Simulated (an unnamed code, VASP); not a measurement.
# Cross-check of ZrN between VASP and the unnamed code

One calculation is typed for both programs; each brings its own data sets. How far apart do they land? The cell is generated by rule, not measured, and may not be a known phase. The cell is taken from a series of runs on this material, whose earlier steps may have relaxed, scaled, displaced or heated it; both programs get it as it stands.

Method: plane waves, with VASP 6.6.1 beside it; PBEsol, in the unnamed code.

## Step 1: Starting point

It takes space group Fm-3m (No. 225, cubic). The conventional cell has a = 4.553 Å, b = 4.553 Å, c = 4.553 Å, α = 90.00°, β = 90.00°, γ = 90.00°. N has 6 Zr at 2.28 Å nearest. Zr has 6 N at 2.28 Å nearest. Farther neighbours and most contacts between anions are not listed.

Coordinates:

```xyz
8
Lattice="4.5528 0.0000 0.0000 0.0000 4.5528 0.0000 0.0000 0.0000 4.5528" Properties=species:S:1:pos:R:3 pbc="T T T"
N     2.2764    2.2764    2.2764
N     0.0000    0.0000    2.2764
N     0.0000    2.2764    0.0000
N     2.2764    0.0000    0.0000
Zr    0.0000    0.0000    0.0000
Zr    2.2764    2.2764    0.0000
Zr    2.2764    0.0000    2.2764
Zr    0.0000    2.2764    2.2764
```

## Step 2: VASP: zone-centre phonons, PBEsol

Second derivatives magnify differences that forces hide, and they need a tight electronic threshold.

Lines of VASP's logs that name or quote its potential files are left out.

Contents of INCAR:

```
SYSTEM = ZrN
PREC = Accurate
ENCUT = 600
EDIFF = 1E-08
NELM = 120
ISMEAR = 1
SIGMA = 0.2
LREAL = .FALSE.
ALGO = Normal
GGA = PS
NBANDS = 42
LASPH = .TRUE.
LORBIT = 11
LWAVE = .FALSE.
LCHARG = .FALSE.
ISIF = 2
IBRION = 8
GGA_COMPAT = .FALSE.
KPAR = 2
```

Contents of POSCAR:

```
ZrN
1.0
    4.5527615726      0.0000000000      0.0000000000
    0.0000000000      4.5527615726      0.0000000000
    0.0000000000      0.0000000000      4.5527615726
N Zr
4 4
Direct
    0.5000000000      0.5000000000      0.5000000000
    0.0000000000      0.0000000000      0.5000000000
    0.0000000000      0.5000000000      0.0000000000
    0.5000000000      0.0000000000      0.0000000000
    0.0000000000      0.0000000000      0.0000000000
    0.5000000000      0.5000000000      0.0000000000
    0.5000000000      0.0000000000      0.5000000000
    0.0000000000      0.5000000000      0.5000000000
```

Contents of KPOINTS:

```
Automatic mesh
0
Gamma
10 10 10
0 0 0
```

The projector-augmented-wave data sets are N and Zr_sv (PBE family, release 64).

Run with:

```sh
> mpirun -np 2 vasp_std
```

Numbers of over 12 decimals in the logs are rounded to 6 here.

Log:

```text
[banner, memory and clock lines left out]
running    2 mpi-ranks, on    1 nodes
 distrk:  each k-point on    1 cores,    2 groups
 distr:  one band on    1 cores,    1 groups

 POSCAR found type information on POSCAR N Zr
 POSCAR found :  2 types and       8 ions
|                                                                             |
|               ----> ADVICE to this user running VASP <----                  |
|                                                                             |
|     You enforced a specific xc type in the INCAR file but a different       |
|     [... a line on the potential file left out ...]
|     I HOPE YOU KNOW WHAT YOU ARE DOING!                                     |
|                                                                             |

 LDA part: xc-table for (Slater+PW92), standard interpolation
 POSCAR, INCAR and KPOINTS ok, starting setup
 FFT: planning ... GRIDC
 FFT: planning ... GRID_SOFT
 FFT: planning ... GRID
 WAVECAR not read
 entering main loop
       N       E                     dE             d eps       ncg     rms          rms(c)
DAV:   1     0.728374872328E+03    0.72837E+03   -0.41103E+04  4704   0.187E+03
DAV:   2    -0.301654820967E+02   -0.75854E+03   -0.73678E+03  5402   0.506E+02
DAV:   3    -0.953245563544E+02   -0.65159E+02   -0.64518E+02  7154   0.129E+02
DAV:   4    -0.989217981234E+02   -0.35972E+01   -0.35920E+01  6762   0.259E+01
DAV:   5    -0.990435029888E+02   -0.12170E+00   -0.12167E+00  6760   0.468E+00    0.466E+01
DAV:   6    -0.864348175392E+02    0.12609E+02   -0.75166E+01  5620   0.382E+01    0.205E+01
DAV:   7    -0.862878354214E+02    0.14698E+00   -0.65627E+00  6526   0.985E+00    0.125E+01
DAV:   8    -0.862228348179E+02    0.65001E-01   -0.55737E-01  5710   0.407E+00    0.109E+00
DAV:   9    -0.862083277251E+02    0.14507E-01   -0.16814E-01  6242   0.149E+00    0.758E-01
DAV:  10    -0.862076172532E+02    0.71047E-03   -0.21421E-02  5832   0.842E-01    0.195E-01
DAV:  11    -0.862076853927E+02   -0.68139E-04   -0.94093E-04  6798   0.189E-01    0.386E-02
DAV:  12    -0.862076661237E+02    0.19269E-04   -0.42825E-05  6376   0.397E-02    0.141E-02
DAV:  13    -0.862076672466E+02   -0.11229E-05   -0.55740E-06  6370   0.139E-02    0.270E-03
DAV:  14    -0.862076668578E+02    0.38880E-06   -0.43826E-07  6250   0.371E-03    0.126E-03
DAV:  15    -0.862076667000E+02    0.15778E-06   -0.22326E-08  4568   0.858E-04    0.159E-04
DAV:  16    -0.862076666875E+02    0.12465E-07   -0.36866E-09  3688   0.343E-04    0.110E-04
DAV:  17    -0.862076666763E+02    0.11196E-07   -0.11224E-09  3656   0.239E-04    0.469E-05
DAV:  18    -0.862076666772E+02   -0.88221E-09   -0.44867E-10  3482   0.108E-04
   1 F= -.86207667E+02 E0= -.86205490E+02  d E =-.652879E-02
 Linear response reoptimize wavefunctions to high precision
DAV:   1    -0.862076666761E+02    0.10969E-08   -0.15574E-10  3434   0.763E-05
DAV:   2    -0.862076666762E+02   -0.72760E-10   -0.70048E-11  3404   0.418E-05
 Linear response DOF=           2
 Linear response progress:
  Degree of freedom:   1/  2
       N       E                     dE             d eps       ncg     rms          rms(c)
RMM:   1    -0.249996255002E+00   -0.25000E+00    0.23485E-02 22449   0.178E+00
RMM:   2    -0.236809607980E+00    0.13187E-01   -0.24917E-02 20625   0.427E-01    0.119E-01
RMM:   3    -0.238173900843E+00   -0.13643E-02   -0.34969E-03 19724   0.181E-01    0.603E-02
RMM:   4    -0.239300159091E+00   -0.11263E-02   -0.12261E-03 20955   0.101E-01    0.220E-02
RMM:   5    -0.239554219449E+00   -0.25406E-03   -0.29606E-04 22458   0.419E-02    0.769E-03
RMM:   6    -0.239602795514E+00   -0.48576E-04   -0.44188E-05 23094   0.158E-02    0.205E-03
RMM:   7    -0.239580021466E+00    0.22774E-04   -0.20844E-05 24029   0.744E-03    0.661E-04
RMM:   8    -0.239579928548E+00    0.92918E-07   -0.34653E-05 25226   0.372E-03    0.341E-04
RMM:   9    -0.239582161922E+00   -0.22334E-05   -0.86186E-06 25783   0.194E-03    0.195E-04
RMM:  10    -0.239583559200E+00   -0.13973E-05   -0.57841E-06 25526   0.119E-03    0.729E-05
RMM:  11    -0.239583051631E+00    0.50757E-06   -0.17622E-06 25761   0.776E-04    0.398E-05
RMM:  12    -0.239583165614E+00   -0.11398E-06   -0.22439E-06 26101   0.591E-04    0.154E-05
RMM:  13    -0.239583198398E+00   -0.32784E-07   -0.92592E-07 26302   0.484E-04    0.170E-05
RMM:  14    -0.239583248113E+00   -0.49715E-07   -0.77613E-07 25655   0.435E-04    0.515E-06
RMM:  15    -0.239583292307E+00   -0.44194E-07   -0.53057E-07 26174   0.403E-04    0.510E-06
RMM:  16    -0.239583304729E+00   -0.12422E-07   -0.23218E-07 26165   0.386E-04    0.446E-06
RMM:  17    -0.239583301878E+00    0.28510E-08   -0.22318E-07 25725   0.376E-04    0.717E-06
RMM:  18    -0.239583308249E+00   -0.63712E-08   -0.14780E-07 25653   0.369E-04    0.821E-06
RMM:  19    -0.239583313808E+00   -0.55588E-08   -0.85035E-08 25407   0.365E-04    0.772E-06
 first order change of Fermi-energy   0.96963E-05
 force on displaced ion       1 direction 1 : -11.605  -0.000  -0.000
 Linear response progress:
  Degree of freedom:   2/  2
       N       E                     dE             d eps       ncg     rms          rms(c)
RMM:   1    -0.745798655421E+00   -0.74580E+00    0.22041E+00 13248   0.902E+00
RMM:   2    -0.706231465503E+00    0.39567E-01   -0.19515E-01 17502   0.177E+00    0.172E-01
RMM:   3    -0.708568996098E+00   -0.23375E-02   -0.34572E-02 21427   0.547E-01    0.568E-02
RMM:   4    -0.710446028573E+00   -0.18770E-02   -0.64642E-03 23851   0.218E-01    0.372E-02
RMM:   5    -0.710735394705E+00   -0.28937E-03   -0.85056E-04 24195   0.903E-02    0.221E-02
RMM:   6    -0.710610373188E+00    0.12502E-03   -0.19951E-04 24963   0.477E-02    0.297E-03
RMM:   7    -0.710595865680E+00    0.14508E-04   -0.55411E-05 25051   0.217E-02    0.247E-03
RMM:   8    -0.710597984816E+00   -0.21191E-05   -0.18398E-05 26231   0.114E-02    0.134E-03
RMM:   9    -0.710603308338E+00   -0.53235E-05   -0.11914E-05 26653   0.647E-03    0.762E-04
RMM:  10    -0.710607876772E+00   -0.45684E-05   -0.54900E-06 26429   0.438E-03    0.109E-04
RMM:  11    -0.710608682525E+00   -0.80575E-06   -0.35610E-06 26884   0.302E-03    0.824E-05
RMM:  12    -0.710610425770E+00   -0.17432E-05   -0.29194E-06 26762   0.235E-03    0.800E-05
RMM:  13    -0.710611182710E+00   -0.75694E-06   -0.20716E-06 26306   0.195E-03    0.926E-05
RMM:  14    -0.710612897257E+00   -0.17145E-05   -0.15529E-06 25881   0.170E-03    0.180E-05
[...]
RMM:  20    -0.710612386267E+00   -0.99897E-07   -0.22297E-07 27023   0.109E-03    0.112E-04
RMM:  21    -0.710612345815E+00    0.40452E-07    0.11362E-08 27110   0.105E-03    0.124E-04
RMM:  22    -0.710612274747E+00    0.71068E-07   -0.42038E-08 26977   0.102E-03    0.134E-04
RMM:  23    -0.710612433609E+00   -0.15886E-06    0.56240E-08 26795   0.995E-04    0.137E-04
RMM:  24    -0.710612113899E+00    0.31971E-06    0.79655E-08 26491   0.974E-04    0.153E-04
RMM:  25    -0.710611866118E+00    0.24778E-06    0.14768E-07 26866   0.955E-04    0.165E-04
RMM:  26    -0.710611970474E+00   -0.10436E-06    0.15871E-07 26982   0.938E-04    0.167E-04
RMM:  27    -0.710612223363E+00   -0.25289E-06    0.17285E-07 27209   0.925E-04    0.161E-04
 first order change of Fermi-energy   0.11855E-04
 force on displaced ion       5 direction 1 : -16.468   0.000  -0.000
 Linear response finished
```

Hardware: 2 MPI ranks of Intel Xeon 6975P-C (Granite Rapids), shared host.

OUTCAR, selected parts (step 2):

```text
ion  position               nearest neighbor table
   1  0.500  0.500  0.500-   6 2.28   7 2.28   8 2.28   6 2.28   7 2.28   8 2.28
   2  0.000  0.000  0.500-   5 2.28   7 2.28   8 2.28   5 2.28   8 2.28   7 2.28
   3  0.000  0.500  0.000-   5 2.28   6 2.28   8 2.28   8 2.28   5 2.28   6 2.28
   4  0.500  0.000  0.000-   5 2.28   6 2.28   7 2.28   7 2.28   6 2.28   5 2.28
   5  0.000  0.000  0.000-   2 2.28   3 2.28   4 2.28   2 2.28   3 2.28   4 2.28   6 3.22   7 3.22
                             8 3.22   7 3.22   6 3.22   8 3.22   8 3.22   8 3.22   6 3.22   7 3.22
   6  0.500  0.500  0.000-   1 2.28   3 2.28   4 2.28   1 2.28   4 2.28   3 2.28   5 3.22   7 3.22
                             8 3.22   7 3.22   5 3.22   7 3.22   7 3.22   8 3.22   5 3.22   8 3.22
   7  0.500  0.000  0.500-   1 2.28   2 2.28   4 2.28   4 2.28   1 2.28   2 2.28   5 3.22   5 3.22
                             6 3.22   6 3.22   6 3.22   8 3.22   6 3.22   8 3.22   5 3.22   8 3.22
   8  0.000  0.500  0.500-   1 2.28   2 2.28   3 2.28   3 2.28   2 2.28   1 2.28   5 3.22   5 3.22
                             6 3.22   6 3.22   5 3.22   7 3.22   5 3.22   7 3.22   6 3.22   7 3.22

  LATTYP: Found a simple cubic cell.
 ALAT       =     4.5527615726

 Subroutine GETGRP returns: Found 48 space group operations
 (whereof 48 operations were pure point group operations)

The static configuration has the point symmetry O_h .

 Found     56 irreducible k-points:

   k-points           NKPTS =     56   k-points in BZ     NKDIM =     56   number of bands    NBANDS=     42

   dimension x,y,z NGX =    36 NGY =   36 NGZ =   36
   dimension x,y,z NGXF=    72 NGYF=   72 NGZF=   72

   ENCUT  =  600.0 eV  44.10 Ry    6.64 a.u.   9.09  9.09  9.09*2*pi/ulx,y,z

   NELECT =      68.0000    total number of electrons

 k-points in reciprocal lattice and weights: Automatic mesh
   0.00000000  0.00000000  0.00000000       0.001
   0.10000000  0.00000000  0.00000000       0.006
   0.20000000  0.00000000  0.00000000       0.006
   0.30000000  0.00000000  0.00000000       0.006
   0.40000000  0.00000000  0.00000000       0.006
   0.50000000  0.00000000  0.00000000       0.003
   0.10000000  0.10000000  0.00000000       0.012
   0.20000000  0.10000000  0.00000000       0.024
   0.30000000  0.10000000  0.00000000       0.024
[...]
0.50000000  0.50000000  0.40000000       0.006
   0.50000000  0.50000000  0.50000000       0.001

 average (electrostatic) potential at core
       1 -57.3975       2 -57.3975       3 -57.3975       4 -57.3975       5 -71.7712
       6 -71.7712       7 -71.7712       8 -71.7712

 Eigenvectors and eigenvalues of the dynamical matrix
 ----------------------------------------------------

   1 f  =   15.017719 THz    94.359110 2PiTHz  500.937176 cm-1    62.108266 meV
             X         Y         Z           dx          dy          dz
      2.276381  2.276381  2.276381     0.000000    0.000000    0.465483
      0.000000  0.000000  2.276381    -0.000000    0.000000    0.465483
      0.000000  2.276381  0.000000    -0.000000    0.000000    0.465483
      2.276381  0.000000  0.000000    -0.000000   -0.000000    0.465483
      0.000000  0.000000  0.000000     0.000000   -0.000000   -0.182554
      2.276381  2.276381  0.000000     0.000000   -0.000000   -0.182554
      2.276381  0.000000  2.276381    -0.000000   -0.000000   -0.182554
      0.000000  2.276381  2.276381    -0.000000   -0.000000   -0.182554

   2 f  =   15.017719 THz    94.359110 2PiTHz  500.937176 cm-1    62.108266 meV
             X         Y         Z           dx          dy          dz
      2.276381  2.276381  2.276381    -0.090946   -0.456512    0.000000
      0.000000  0.000000  2.276381    -0.090946   -0.456512   -0.000000
      0.000000  2.276381  0.000000    -0.090946   -0.456512   -0.000000
      2.276381  0.000000  0.000000    -0.090946   -0.456512    0.000000
      0.000000  0.000000  0.000000     0.035667    0.179036    0.000000
      2.276381  2.276381  0.000000     0.035667    0.179036   -0.000000
      2.276381  0.000000  2.276381     0.035667    0.179036   -0.000000
      0.000000  2.276381  2.276381     0.035667    0.179036   -0.000000

   3 f  =   15.017719 THz    94.359110 2PiTHz  500.937176 cm-1    62.108266 meV
             X         Y         Z           dx          dy          dz
      2.276381  2.276381  2.276381    -0.456512    0.090946   -0.000000
      0.000000  0.000000  2.276381    -0.456512    0.090946    0.000000
      0.000000  2.276381  0.000000    -0.456512    0.090946    0.000000
      2.276381  0.000000  0.000000    -0.456512    0.090946   -0.000000
      0.000000  0.000000  0.000000     0.179036   -0.035667   -0.000000
      2.276381  2.276381  0.000000     0.179036   -0.035667    0.000000
      2.276381  0.000000  2.276381     0.179036   -0.035667    0.000000
      0.000000  2.276381  2.276381     0.179036   -0.035667    0.000000

   4 f  =   14.739747 THz    92.612565 2PiTHz  491.665052 cm-1    60.958670 meV
             X         Y         Z           dx          dy          dz
      2.276381  2.276381  2.276381    -0.131813   -0.032899    0.658331
      0.000000  0.000000  2.276381    -0.089484    0.129839   -0.658331
      0.000000  2.276381  0.000000     0.089484    0.032899    0.000000
      2.276381  0.000000  0.000000     0.131813   -0.129839   -0.000000
      0.000000  0.000000  0.000000    -0.029127   -0.007270    0.145471
      2.276381  2.276381  0.000000    -0.019773    0.028691   -0.145471
      2.276381  0.000000  2.276381     0.019773    0.007270    0.000000
      0.000000  2.276381  2.276381     0.029127   -0.028691   -0.000000

   5 f  =   14.739747 THz    92.612565 2PiTHz  491.665052 cm-1    60.958670 meV
             X         Y         Z           dx          dy          dz
      2.276381  2.276381  2.276381     0.175701    0.592287    0.131472
      0.000000  0.000000  2.276381     0.145382   -0.237965   -0.131472
      0.000000  2.276381  0.000000    -0.145382   -0.592287   -0.000000
      2.276381  0.000000  0.000000    -0.175701    0.237965    0.000000
      0.000000  0.000000  0.000000     0.038824    0.130877    0.029051
      2.276381  2.276381  0.000000     0.032125   -0.052583   -0.029051
      2.276381  0.000000  2.276381    -0.032125   -0.130877   -0.000000
      0.000000  2.276381  2.276381    -0.038824    0.052583    0.000000

   6 f  =   14.739747 THz    92.612565 2PiTHz  491.665052 cm-1    60.958670 meV
             X         Y         Z           dx          dy          dz
      2.276381  2.276381  2.276381    -0.000000   -0.000000   -0.000000
      0.000000  0.000000  2.276381     0.000000   -0.000000   -0.000000
      0.000000  2.276381  0.000000     0.000000   -0.000000    0.690451
      2.276381  0.000000  0.000000     0.000000    0.000000   -0.690451
      0.000000  0.000000  0.000000    -0.000000    0.000000    0.000000
      2.276381  2.276381  0.000000    -0.000000    0.000000    0.000000
      2.276381  0.000000  2.276381     0.000000    0.000000    0.152569
      0.000000  2.276381  2.276381     0.000000    0.000000   -0.152569

   7 f  =   14.739747 THz    92.612565 2PiTHz  491.665052 cm-1    60.958670 meV
             X         Y         Z           dx          dy          dz
      2.276381  2.276381  2.276381    -0.198087    0.347555   -0.151766
      0.000000  0.000000  2.276381    -0.275085    0.466889    0.151766
      0.000000  2.276381  0.000000     0.275085   -0.347555    0.000000
      2.276381  0.000000  0.000000     0.198087   -0.466889   -0.000000
      0.000000  0.000000  0.000000    -0.043771    0.076799   -0.033536
      2.276381  2.276381  0.000000    -0.060785    0.103168    0.033536
      2.276381  0.000000  2.276381     0.060785   -0.076799    0.000000
      0.000000  2.276381  2.276381     0.043771   -0.103168    0.000000

   8 f  =   14.739747 THz    92.612565 2PiTHz  491.665052 cm-1    60.958670 meV
             X         Y         Z           dx          dy          dz
      2.276381  2.276381  2.276381     0.621582   -0.062764    0.052810
      0.000000  0.000000  2.276381    -0.197508    0.211237   -0.052810
      0.000000  2.276381  0.000000     0.197508    0.062764    0.000000
      2.276381  0.000000  0.000000    -0.621582   -0.211237   -0.000000
      0.000000  0.000000  0.000000     0.137351   -0.013869    0.011669
      2.276381  2.276381  0.000000    -0.043643    0.046677   -0.011669
      2.276381  0.000000  2.276381     0.043643    0.013869    0.000000
      0.000000  2.276381  2.276381    -0.137351   -0.046677    0.000000

   9 f  =   14.739747 THz    92.612565 2PiTHz  491.665052 cm-1    60.958670 meV
             X         Y         Z           dx          dy          dz
      2.276381  2.276381  2.276381    -0.053621    0.010123   -0.014695
      0.000000  0.000000  2.276381    -0.576973   -0.375008    0.014695
      0.000000  2.276381  0.000000     0.576973   -0.010123   -0.000000
      2.276381  0.000000  0.000000     0.053621    0.375008    0.000000
      0.000000  0.000000  0.000000    -0.011849    0.002237   -0.003247
      2.276381  2.276381  0.000000    -0.127493   -0.082865    0.003247
      2.276381  0.000000  2.276381     0.127493   -0.002237   -0.000000
      0.000000  2.276381  2.276381     0.011849    0.082865   -0.000000

  10 f  =   14.178178 THz    89.084117 2PiTHz  472.933097 cm-1    58.636205 meV
             X         Y         Z           dx          dy          dz
      2.276381  2.276381  2.276381    -0.000000    0.000000    0.493340
      0.000000  0.000000  2.276381     0.000000    0.000000    0.493340
      0.000000  2.276381  0.000000     0.000000   -0.000000   -0.493340
      2.276381  0.000000  0.000000     0.000000    0.000000   -0.493340
      0.000000  0.000000  0.000000    -0.000000    0.000000   -0.081336
      2.276381  2.276381  0.000000    -0.000000   -0.000000   -0.081336
      2.276381  0.000000  2.276381     0.000000    0.000000    0.081336
      0.000000  2.276381  2.276381    -0.000000    0.000000    0.081336

  11 f  =   14.178178 THz    89.084117 2PiTHz  472.933097 cm-1    58.636205 meV
             X         Y         Z           dx          dy          dz
      2.276381  2.276381  2.276381    -0.194255    0.453486   -0.000000
      0.000000  0.000000  2.276381     0.194255   -0.453486    0.000000
      0.000000  2.276381  0.000000     0.194255    0.453486   -0.000000
      2.276381  0.000000  0.000000    -0.194255   -0.453486   -0.000000
    [... 145 further lines ...]
      2.276381  0.000000  2.276381     0.337479   -0.319541   -0.025994
      0.000000  2.276381  2.276381     0.337479   -0.319541   -0.025994

 ELASTIC MODULI CONTR FROM IONIC RELAXATION (kBar)
 Direction    XX          YY          ZZ          XY          YZ          ZX
 --------------------------------------------------------------------------------
 XX          -0.0000      0.0000      0.0000     -0.0000     -0.0000     -0.0000
 YY           0.0000     -0.0000      0.0000      0.0000     -0.0000     -0.0000
 ZZ           0.0000      0.0000     -0.0000     -0.0000     -0.0000     -0.0000
 XY          -0.0000      0.0000     -0.0000     -0.0000     -0.0000     -0.0000
 YZ          -0.0000     -0.0000     -0.0000     -0.0000     -0.0000     -0.0000
 ZX          -0.0000     -0.0000     -0.0000     -0.0000     -0.0000     -0.0000
 --------------------------------------------------------------------------------
```

(Part 1 of 2 ends here.)

[Lines on the potential files, build, host, timing and source positions are cut from VASP's logs without a mark.]

[Logs are printed without paths, hosts, clocks, repeated set-up lines and the standing remarks that a program may print on its own settings, such as how far it seeks lower states.]

[Hosts, paths, dates, database ids (printed as entryN), source tags and the programs' standing remarks are cut or masked in the printed files.]

[VASP runs that did not converge can be left out without a line of their own.]
